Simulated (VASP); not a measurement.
OSZICAR of a VASP run on ZrN (space group Fm-3m):

File OSZICAR:
```
       N       E                     dE             d eps       ncg     rms          rms(c)
DAV:   1     0.110260515909E+03    0.11026E+03   -0.82051E+03  1736   0.115E+03
DAV:   2    -0.146881790749E+02   -0.12495E+03   -0.11911E+03  2044   0.331E+02
DAV:   3    -0.199893861122E+02   -0.53012E+01   -0.52289E+01  2336   0.656E+01
DAV:   4    -0.201945949351E+02   -0.20521E+00   -0.20512E+00  2308   0.123E+01
DAV:   5    -0.202005166126E+02   -0.59217E-02   -0.59215E-02  2296   0.164E+00    0.189E+01
DAV:   6    -0.158330970000E+02    0.43674E+01   -0.18566E+01  2020   0.359E+01    0.756E+00
DAV:   7    -0.158119913949E+02    0.21106E-01   -0.10608E+00  2352   0.787E+00    0.430E+00
DAV:   8    -0.157856045044E+02    0.26387E-01   -0.22896E-01  1996   0.435E+00    0.686E-01
DAV:   9    -0.157792466763E+02    0.63578E-02   -0.74360E-02  2144   0.192E+00    0.450E-01
DAV:  10    -0.157782206269E+02    0.10260E-02   -0.10673E-02  2036   0.102E+00    0.668E-02
DAV:  11    -0.157782321087E+02   -0.11482E-04   -0.31655E-04  2076   0.227E-01    0.373E-02
DAV:  12    -0.157782296080E+02    0.25008E-05   -0.12723E-05  2304   0.382E-02    0.357E-03
DAV:  13    -0.157782292479E+02    0.36007E-06   -0.13874E-06  1372   0.146E-02
   1 F= -.15778229E+02 E0= -.15768828E+02  d E =-.188032E-01
```

### Question
Which electronic solver shows in the log?

### Answer
It is blocked Davidson (ALGO = Normal, or the opening steps of other solvers). The INCAR had ALGO = Normal.

### Question
Can the final energy be trusted as converged?

### Answer
The calculation finished and met its thresholds. It stopped with EDIFF = 1E-6, NELM = 100 (PBE GGA + U (Dudarev), plane waves, VASP's PBE PAW potentials (set 64)).

The structure is a typed ZrN crystal. The cell was not relaxed at this level. The run is one of a series of settings (LDAU = .TRUE., LDAUJ = 0 0, LDAUL = 2 -1, LDAUTYPE = 2, LDAUU = 7.0 0 against the base run), some of them coarse on purpose. The electron count is odd and the run is not spin-polarised, which forces a metal.
